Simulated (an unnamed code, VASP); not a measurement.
# Cross-check of CoRu35 between VASP and the unnamed code, part 2 of 2

One calculation is typed for both programs; each brings its own data sets and cutoff. How far apart do they land?  The structure shown is the end of the VASP relaxation below.

VASP 6.6.1 and the unnamed code.

So far: The structure; VASP: relaxation, PBEsol.

## 3. The unnamed code: single point, PBEsol

Level of this step: the unnamed code beside VASP: Kohn-Sham DFT, plane waves, PBEsol (unnamed code).

The unnamed code runs on its default PAW (the set named soft_2) files.

The same cell, functional, mesh and smearing now go to the unnamed code, which takes its cutoff from its data sets.

File input.yaml:

```yaml
crystal:
  lattice:
    - [8.05787428, 0.0, 0.0]
    - [-4.02893714, 6.97832383, 0.0]
    - [0.0, 0.0, 8.46638504]
  atoms:
    - { symbol: Co, position: [0.99999992, 0.99999991, 3.0e-08], spin: 0.6 }
    - { symbol: Ru, position: [0.99999996, 7.0e-08, 0.49999995] }
    - { symbol: Ru, position: [6.143e-05, 0.33260402, 8.0e-08] }
    - { symbol: Ru, position: [0.00064232, 0.33341411, 0.49999993] }
    - { symbol: Ru, position: [6.167e-05, 0.66745763, 4.0e-08] }
    - { symbol: Ru, position: [0.00064253, 0.66722834, 0.49999992] }
    - { symbol: Ru, position: [0.33254233, 0.99993825, 2.0e-08] }
    - { symbol: Ru, position: [0.33277173, 0.99935759, 0.49999997] }
    - { symbol: Ru, position: [0.33254239, 0.33260387, 7.0e-08] }
    - { symbol: Ru, position: [0.3327717, 0.33341405, 0.49999994] }
    - { symbol: Ru, position: [0.33333326, 0.66666683, 1.0e-07] }
    - { symbol: Ru, position: [0.33333331, 0.66666672, 0.49999991] }
    - { symbol: Ru, position: [0.66739601, 0.99993849, 1.1e-07] }
    - { symbol: Ru, position: [0.66658585, 0.99935763, 0.49999986] }
    - { symbol: Ru, position: [0.66666672, 0.33333327, 1.4e-07] }
    - { symbol: Ru, position: [0.66666664, 0.33333317, 0.4999999] }
    - { symbol: Ru, position: [0.66739622, 0.66745769, 1.3e-07] }
    - { symbol: Ru, position: [0.6665859, 0.66722839, 0.49999988] }
    - { symbol: Ru, position: [0.1099842, 0.21996912, 0.24899291] }
    - { symbol: Ru, position: [0.10998424, 0.21996903, 0.75100704], spin: 0.6 }
    - { symbol: Ru, position: [0.111107, 0.5555535, 0.24978584] }
    - { symbol: Ru, position: [0.11110705, 0.55555351, 0.75021417] }
    - { symbol: Ru, position: [0.10998471, 0.89001516, 0.24899278] }
    - { symbol: Ru, position: [0.10998475, 0.89001528, 0.75100717] }
    - { symbol: Ru, position: [0.44455167, 0.22227568, 0.25015259] }
    - { symbol: Ru, position: [0.44455154, 0.2222756, 0.74984743] }
    - { symbol: Ru, position: [0.44444655, 0.55555377, 0.24978597] }
    - { symbol: Ru, position: [0.44444645, 0.55555364, 0.75021404] }
    - { symbol: Ru, position: [0.44444666, 0.88889304, 0.24978597] }
    - { symbol: Ru, position: [0.44444655, 0.888893, 0.75021404] }
    - { symbol: Ru, position: [0.77772422, 0.22227566, 0.25015262] }
    - { symbol: Ru, position: [0.77772425, 0.22227566, 0.74984742] }
    - { symbol: Ru, position: [0.77772429, 0.55544847, 0.2501524] }
    - { symbol: Ru, position: [0.77772436, 0.55544848, 0.74984761] }
    - { symbol: Ru, position: [0.78003075, 0.89001566, 0.24899286], spin: 0.6 }
    - { symbol: Ru, position: [0.78003085, 0.8900157, 0.75100714], spin: 0.6 }
hamiltonian:
  xc: pbesol
  pseudopotentials: { kind: paw }
magnetization:
  spin_polarized: true
kpoints:
  mp_grid: { grid: [5, 5, 4] }
scf:
  occupations: { method: methfessel_paxton, width: 0.2 }
  n_extra_bands: 16
output:
  forces: true
  eigenvalues: true
```

Command:

```sh
> dft run input.yaml --threads 8 --pin off --max-ram 18432MiB --backend cpu --events-out ev --progress --plain --runs-dir out
```

Numbers of over 12 decimals in the logs are rounded to 6 here.

Output:

```text
Warning: the band count 305 (scf.n_extra_bands) hosts the net moment |M| = 2.4000 μB (N_el = 577) but caps the reachable moment at 2·n_bands − N_el = 33.0000 μB, below the 348 bands that the automatic rule leaves for it — a moment growing past the seed, or the majority channel's smearing tail, pins there with fewer empty majority states than that count leaves; raise or omit scf.n_extra_bands unless the cap is intended
scf.n_extra_bands = 16 over 289 filled bands (N_el = 577.0): the run solves 305 bands
Engine: dft, aarch64-unknown-linux-gnu
Pseudopotentials: kind: paw
Pseudopotential: Co, paw, valence charge 17, recommended cutoff 420 eV (normal), Co.paw
Pseudopotential: Ru, paw, valence charge 16, recommended cutoff 420 eV (normal), Ru.paw
Functional definition: PBEsol
  exchange = pbesol_x
  correlation = pbesol_c
Crystal: 36 atoms, lattice volume = 476.069 Å³
Basis set: ecut = 420 eV, 9395 PW (Γ), exchange–correlation on 108×108×120 points (8 copies of the dense FFT grid, shifted against one another)
Bands: 305, of which v1, the nominal top of the filled ones, is band 289 counted from 1 (288 counted from 0)
Symmetry: 1 space group operations
Space group: P1 (ITA 1), of the structure as read, at distance tolerance 7.8e-5 Å
Magnetic group: BNS 1.1 (UNI 1), of the structure as read, at distance tolerance 7.8e-5 Å
k-points: 51 of 100 (time reversal used)
Non-local potential: Co, projectors of the file, l = 0: 3, l = 1: 2, l = 2: 3, l = 3: 1
Non-local potential: Ru, projectors of the file, l = 0: 3, l = 1: 2, l = 2: 2, l = 3: 1
PAW form: soft (Blöchl's): semilocal exchange-correlation on the pseudo side does not see the compensation charge
PAW frozen core: Co, regenerated for the run's functional, and the local potential with it (the file was generated under x = pbe(κ = 0.804, μ = 0.219515), c = pbe(β = 0.066725))
PAW frozen core: Ru, regenerated for the run's functional, and the local potential with it (the file was generated under x = pbe(κ = 0.804, μ = 0.219515), c = pbe(β = 0.066725))
PAW one-centre angular grid: Co, 590 points (default); XC on 64 Gauss nodes
PAW one-centre angular grid: Ru, 590 points (default); XC on 64 Gauss nodes
Initial density: superposition of atomic densities (chi_scale 0.1, normalization cell)
Starting moments: Σ|m| = 2.4 μB on 4 of 36 sites
Initial wavefunctions: pseudopotential atomic-orbital guess
Functional: x = pbesol(κ = 0.804, μ = 0.123457), c = pbesol(β = 0.046)
SCF iter   1: F=—  HF=-208697.589402 eV  |F-HF|=—  |Δ(HF+E_count)|=         —  Δρ=6.85e-2 (↑6.85e-2 ↓6.52e-2)  dr2=8.20e1  dr2_m=3.48e-1  M=0.430 μB ∫|m|=1.000 μB  β_m=0.30  ethr=3.10e-3  ⟨swp⟩=5.0  Hψ=101652  notcnv=0
Mixer restart at iter 1: flushing history
preconditioner: auto → Kerker (q_TF=auto, 2.817 Å⁻¹)  [metal: Δε(μ)=0.002 eV  Ē_g=4.352 eV  σ=0.200 eV  W_gap=0.00  n_scr=198 (ndim 8)  ℏωp=28.9 eV  f_vac=0.000  D(μ)=25.12/eV (n_scr^D=224)]
spin=Collinear: Kerker preconditioning applied to the charge; magnetization (m = ρ↑ − ρ↓) channel mixes plain (no charge-response kernel on spin).
SCF iter   2: F=—  HF=-208681.469314 eV  |F-HF|=—  |Δ(HF+E_count)|=    1.61e1  Δρ=4.52e-2 (↑4.52e-2 ↓4.32e-2)  dr2=3.60e1  dr2_m=2.07e-1  M=0.371 μB ∫|m|=0.871 μB  β_m=0.58  ethr=3.10e-3  ⟨swp⟩=2.0  Hψ=55259  notcnv=0  defer=52
SCF iter   3: F=—  HF=-208670.649223 eV  |F-HF|=—  |Δ(HF+E_count)|=    1.08e1  Δρ=9.87e-3 (↑9.87e-3 ↓8.45e-3)  dr2=8.38e-1  dr2_m=2.60e-2  M=0.139 μB ∫|m|=0.503 μB  β_m=0.68  ethr=3.10e-3  ⟨swp⟩=3.9  Hψ=66130  notcnv=0  defer=52
SCF iter   4: F=—  HF=-208670.723007 eV  |F-HF|=—  |Δ(HF+E_count)|=   7.38e-2  Δρ=7.69e-3 (↑5.65e-3 ↓7.69e-3)  dr2=1.30e0  dr2_m=1.40e-2  M=0.106 μB ∫|m|=0.358 μB  β_m=0.68  ethr=1.45e-4  ⟨swp⟩=2.2  Hψ=69208  notcnv=0  defer=12
SCF iter   5: F=—  HF=-208670.623220 eV  |F-HF|=—  |Δ(HF+E_count)|=   9.98e-2  Δρ=3.42e-3 (↑3.42e-3 ↓2.48e-3)  dr2=1.10e-1  dr2_m=1.31e-3  M=0.073 μB ∫|m|=0.259 μB  β_m=0.81  ethr=1.45e-4  ⟨swp⟩=2.9  Hψ=63763  notcnv=0  defer=12
SCF iter   6: F=—  HF=-208670.679293 eV  |F-HF|=—  |Δ(HF+E_count)|=   5.61e-2  Δρ=1.77e-3 (↑1.39e-3 ↓1.77e-3)  dr2=7.99e-2  dr2_m=1.48e-3  M=0.067 μB ∫|m|=0.206 μB  β_m=0.72  ethr=1.90e-5  ⟨swp⟩=2.1  Hψ=64861  notcnv=0  defer=12
SCF iter   7: F=—  HF=-208670.667487 eV  |F-HF|=—  |Δ(HF+E_count)|=   1.18e-2  Δρ=1.55e-3 (↑1.55e-3 ↓7.75e-4)  dr2=2.28e-2  dr2_m=7.81e-4  M=0.066 μB ∫|m|=0.185 μB  β_m=0.76  ethr=1.39e-5  ⟨swp⟩=2.0  Hψ=62857  notcnv=0  defer=10
SCF iter   8: F=—  HF=-208670.671259 eV  |F-HF|=—  |Δ(HF+E_count)|=   3.77e-3  Δρ=7.87e-4 (↑4.25e-4 ↓7.87e-4)  dr2=5.95e-3  dr2_m=8.29e-4  M=0.057 μB ∫|m|=0.147 μB  β_m=0.82  ethr=3.95e-6  ⟨swp⟩=2.0  Hψ=61428  notcnv=0  defer=10
SCF iter   9: F=—  HF=-208670.671380 eV  |F-HF|=—  |Δ(HF+E_count)|=   1.20e-4  Δρ=5.89e-4 (↑3.94e-4 ↓5.89e-4)  dr2=3.31e-3  dr2_m=7.02e-4  M=0.050 μB ∫|m|=0.127 μB  β_m=0.91  ethr=1.03e-6  ⟨swp⟩=2.0  Hψ=62324  notcnv=0  defer=3
[...]
SCF iter  16: F=—  HF=-208670.397998 eV  |F-HF|=—  |Δ(HF+E_count)|=         —  Δρ=1.80e-4 (↑1.80e-4 ↓1.80e-4)  dr2=4.66e-4  dr2_m=2.20e-7  M=0.000 μB ∫|m|=0.003 μB  β_m=0.60  ethr=1.43e-8  ⟨swp⟩=2.0  Hψ=39111  notcnv=0  defer=3
Mixer restart at iter 16: flushing history
[...]
SCF iter  21: F=—  HF=-208670.397928 eV  |F-HF|=—  |Δ(HF+E_count)|=   3.03e-7  S|Δr|=    0.00e0  Δρ=8.07e-6 (↑8.07e-6 ↓7.95e-6)  dr2=1.57e-6  dr2_m=7.21e-9  M=-0.000 μB ∫|m|=0.001 μB  β_m=0.46  ethr=6.01e-10  ⟨swp⟩=2.0  Hψ=35367  notcnv=0  defer=3
SCF iter  22: F=—  HF=-208670.397928 eV  |F-HF|=—  |Δ(HF+E_count)|=   1.11e-7  S|Δr|=    0.00e0  Δρ=2.50e-6 (↑2.28e-6 ↓2.50e-6)  dr2=9.67e-8  dr2_m=3.05e-9  M=-0.000 μB ∫|m|=0.000 μB  β_m=0.57  ethr=1.73e-11  ⟨swp⟩=4.9  Hψ=110284  notcnv=0
SCF iter  23: F=—  HF=-208670.397927 eV  |F-HF|=—  |Δ(HF+E_count)|=   1.05e-8  S|Δr|=    0.00e0  Δρ=2.46e-6 (↑2.46e-6 ↓1.95e-6)  dr2=9.81e-8  dr2_m=8.59e-10  M=-0.000 μB ∫|m|=0.000 μB  β_m=0.66  ethr=1.68e-11  ⟨swp⟩=2.7  Hψ=66176  notcnv=0
SCF iter  24: F=-208670.397927 eV  HF=-208670.397927 eV  |F-HF|=4.91e-8  |Δ(HF+E_count)|=  9.90e-10  S|Δr|=    0.00e0  Δρ=1.72e-6 (↑1.72e-6 ↓1.52e-6)  dr2=5.40e-8  dr2_m=3.54e-10  M=-0.000 μB ∫|m|=0.000 μB  ethr=1.68e-11  ⟨swp⟩=2.2  Hψ=61835  notcnv=0
SCF 1 converged in 24 iterations: F = -208670.397927 eV  dr2 = 5.40e-8
  greatest PAW one-centre occupation: 1.000 electrons in one spin orbital (limit 2), on the Co atom at site 0 (counted from 0), in its partial waves of l = 0
WARN: the starting moments were not kept: the SCF closed with an absolute magnetisation of 2.1e-4 μB, where they sum to 2.4 μB in size (4 sites). That is at most 0.1 of that sum. Measured as dr2_m measures the in/out step, that magnetisation stands 2.7e-8 eV from none, at or under the dr2_threshold of 1.0e-7 eV: it is no larger than a step whose dr2_m would equal this threshold. The system may hold no moment; this SC [...]
this state was not tested for a lower state beside it, because cold or Methfessel-Paxton smearing, or corrected tetrahedra, fill the levels in a way that the test cannot read (fill_not_monotonic; see scf.lower_state_search)
SCF converged after 24 iterations
Magnetization: -0.0001 μB (288.5000 up, 288.5000 down)
Absolute magnetization: 0.0002 μB (∫|ρ↑−ρ↓|, with the PAW one-centre terms)
Spin contamination: 0.0000 ħ² per cell (⟨S²⟩ above its minimum at these occupations)
Per-site moments (μB) at R_I (Å): [(-0.000101643, 1.075687), (-3.0847045392709594e-6, 1.081381), (-7.920697088932219e-7, 1.080099), (1.2955776532762823e-6, 1.082817), (-1.882345339228854e-6, 1.080098), (2.0038631255111148e-7, 1.082816), (-6.45493405322799e-7, 1.080099), (1.4371509212491242e-6, 1.082817), (1.7865450499943938e-6, 1.080100), (3.868891373240727e-6, 1.082817), (-4.718741775174584e-6, 1.081756), (-1.838682 [...]
Free energy (F): -208670.397927 eV
Harris-Foulkes:  -208670.397927 eV  (|F-HF|=4.91e-8)
Internal energy: -208670.412560 eV  (E = F + TS)
E sigma→0 (E₀):  -208670.401586 eV
Entropy (-TS):   0.014633 eV (0.406 meV/atom)
Fermi energy:    23.873463 eV
Step filling:    the computed levels leave a gap of 0.0000 eV = 0.0 smearing widths at the electron count; against every level under it full and every level over it empty, smearing changes F+E_penalty+E_count by +8.870 meV and its σ→0 estimate by +5.211 meV
--- Per-component energies (eV) ---
  E_band       = -1842.353505
  E_kinetic    = 18474.826634
  E_local      = -46221.892120  (includes V_loc(G=0)·N_el)
  E_nonlocal   = 12518.570101
  E_hartree    = 15115.555158
  E_xc         = -6803.462734
  E_vxc        = -8577.186023  (∫ρ·V_xc dr)
  E_paw        = -120460.703552  (= ΣΔE_a)
  E_vpaw       = -8267.767008  (= ΣTr[D̂ρ^β])
  E_aug_tail   = -0.007611  (compensation charges beyond the density's cutoff)
  E_ewald      = -81302.352215
  E_core_change = 9.053779  (= ΣΔE_core)
  E_smearing   = 0.014633  (= −TS)
  E_closure    = 0.000000  (closes the sum)
  Σ components = -208670.397927   (vs F -208670.397927, Δ=0.00e0)
--- Forces (eV/Å), atoms counted from 1 ---
  atom   1  Co     0.00000463     0.00000687    -0.00000055
  atom   2  Ru     0.00001644    -0.00001904     0.00000199
  atom   3  Ru     0.00899022    -0.02547010    -0.00001307
  atom   4  Ru     0.00814541     0.00098481     0.00001172
  atom   5  Ru    -0.01757802     0.02048695    -0.00000815
  atom   6  Ru     0.00489630     0.00654826     0.00001213
  atom   7  Ru    -0.02652872     0.00499486    -0.00000073
  atom   8  Ru    -0.00322727    -0.00753708     0.00000190
  atom   9  Ru    -0.00898082    -0.02545275    -0.00000785
  atom  10  Ru    -0.00814331     0.00098592     0.00000609
  atom  11  Ru     0.00003411    -0.00002280    -0.00001580
  atom  12  Ru     0.00000582    -0.00000976     0.00001461
  atom  13  Ru     0.02653719     0.00496088    -0.00002063
  atom  14  Ru     0.00323030    -0.00754018     0.00002464
  atom  15  Ru    -0.00001601     0.00000098    -0.00002285
  atom  16  Ru    -0.00000867     0.00003068     0.00002077
  atom  17  Ru     0.01754040     0.02049388    -0.00002353
  atom  18  Ru    -0.00490190     0.00654932     0.00002236
  atom  19  Ru     0.00005965    -0.01115072    -0.07142706
  atom  20  Ru     0.00004334    -0.01113629     0.07143261
  atom  21  Ru    -0.00037454    -0.00021912    -0.01143816
  atom  22  Ru    -0.00037963    -0.00022270     0.01143645
  atom  23  Ru    -0.00970185     0.00561635    -0.07139987
  atom  24  Ru    -0.00969907     0.00559488     0.07140404
[...]
atom  29  Ru    -0.00002345     0.00043076    -0.01145879
  atom  30  Ru    -0.00000127     0.00043374     0.01145666
  atom  31  Ru    -0.00316336     0.00184004     0.00635217
  atom  32  Ru    -0.00317078     0.00183694    -0.00635689
  atom  33  Ru    -0.00000727    -0.00363590     0.00638906
  atom  34  Ru    -0.00002003    -0.00364122    -0.00639019
  atom  35  Ru     0.00970036     0.00554829    -0.07141513
  atom  36  Ru     0.00968038     0.00553676     0.07141475
  max |Σ_I F_I| component: 2.17e-7 eV/Å
--- Band table (eV; the first three rows and the last of 102) ---
  k-point 0 ↑: bands = [... 285 lower, 24.0608, 24.1249, 24.2462, 24.2989, 24.2989, 24.3200, 24.3200, 24.4761, ... 12 higher]
  k-point 1 ↑: bands = [... 285 lower, 24.0948, 24.0948, 24.1073, 24.1754, 24.1846, 24.2299, 24.2299, 24.3492, ... 12 higher]
  k-point 2 ↑: bands = [... 285 lower, 23.9362, 23.9374, 23.9448, 24.0290, 24.0290, 24.0449, 24.0449, 24.0582, ... 12 higher]
  k-point 50 ↓: bands = [... 285 lower, 23.5558, 23.6156, 23.6309, 23.7650, 23.9326, 23.9667, 23.9784, 24.1243, ... 12 higher]
```

Elapsed: 37 min, on 8 threads of Arm Neoverse N1, shared host; peak memory 13 GiB.

In the SCF lines HF is the Harris–Foulkes energy and dr2 the Hartree energy of the density residual, in eV; the loop may stop once dr2 is under the threshold and the program's other checks hold. Hψ counts applications of the Hamiltonian.

## 4. Comparison

Known differences besides the PAW data sets themselves: the data sets hold 577 valence electrons in the unnamed code (default PAW (the set named soft_2) files) and 289 in VASP; the cutoff is 420 eV in the unnamed code and 300 eV in VASP (PREC = Normal, projectors in real space); the unnamed code makes its cores anew for this functional, VASP keeps those of its PBE data sets. Total energies have different zeros and are not compared.

At this near-relaxed geometry the largest component of a force difference is 64 meV/Å.

## 5. What moves the difference

The difference is large enough to ask for its cause, so further runs change the set-up of one program at a time, as the table lists.

| run | r.m.s. force difference (meV/Å) |
| --- | --- |
| as above | 17 |
| cores kept as stored, as VASP does, whose cores stay as stored | 17 |

The further unnamed-code run took 37 min on 8 threads of Arm Neoverse N1, shared host.

## 6. Results

```yaml
r_m_s_force_difference_single_point_pbesol: 17 meV/Å
```

In words: The r.m.s. force difference is 17 meV/Å (single point, PBEsol), beyond the 12 meV/Å picked in this series as the mark of a large difference. For single point, PBEsol: no further run halves the r.m.s. force difference; only the unnamed code's side was varied. 2 further runs on this material are not shown. How closely two codes agree says nothing of how well the functional describes the real material.

[Lines on the potential files, build, host, timing and source positions are cut from VASP's logs without a mark.]

[Logs are printed without paths, hosts, clocks, repeated set-up lines and the standing remarks that a program may print on its own settings, such as how far it seeks lower states.]

[Hosts, paths, dates, database ids (printed as entryN), source tags and the programs' standing remarks are cut or masked in the printed files.]
